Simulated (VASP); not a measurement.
Method: PBE GGA, VASP's PBE PAW potentials (set 64) (plane waves; VASP).

A VASP calculation is set up with these files.

File KPOINTS:
```
Regular mesh
0
G
6 6 6
0 0 0
```

**POSCAR**
```
SrF2
1
    0.0000000000     2.9333246790     2.9333246790
    2.9919911726     0.0000000000     2.9333246790
    2.9919911726     2.9333246790     0.0000000000
Sr F
1 2
Direct
  0.0000000000   0.0000000000   0.0000000000
  0.2500000000   0.2500000000   0.2500000000
  0.7500000000   0.7500000000   0.7500000000
```

### INCAR
```
! general
SYSTEM =SrF2
PREC   =Accurate
ENCUT  =600
LREAL  =F
LASPH  =T

! electronic loop
EDIFF  =1E-7
NELM   =100
ALGO   =Normal
LMAXMIX=4

! smearing
ISMEAR =0
SIGMA  =0.05

! functional
GGA    =PE

! ions
ISIF   =2

! output
LWAVE  =F
LCHARG =F
```

POTCAR, in this order: Sr_sv F (PBE.64 set). Program: vasp_std.

### Question
What does the run give for the energy per atom (σ→0), pressure?

### Answer

```json
{
 "energy per atom (σ→0)": "-5.690 eV/atom",
 "pressure": "-1.40 GPa"
}
```

File OSZICAR:
```
...
DAV:   8    -0.170609091876E+02   -0.19072E-01   -0.43979E-02  1216   0.263E+00    0.509E-01
DAV:   9    -0.170683005958E+02   -0.73914E-02   -0.10028E-02  1304   0.707E-01    0.321E-01
DAV:  10    -0.170699254677E+02   -0.16249E-02   -0.13771E-03  1024   0.283E-01    0.851E-02
DAV:  11    -0.170701316183E+02   -0.20615E-03   -0.18242E-04  1152   0.935E-02    0.209E-02
DAV:  12    -0.170701542986E+02   -0.22680E-04   -0.33846E-05  1104   0.397E-02    0.186E-02
DAV:  13    -0.170701537425E+02    0.55611E-06   -0.25136E-06  1312   0.129E-02    0.334E-03
DAV:  14    -0.170701536787E+02    0.63822E-07   -0.40023E-07  1008   0.520E-03
   1 F= -.17070154E+02 E0= -.17070154E+02  d E =-.911273E-18
```

The compound is SrF2 in the fluorite structure. This cell was strained or had an atom moved on purpose.
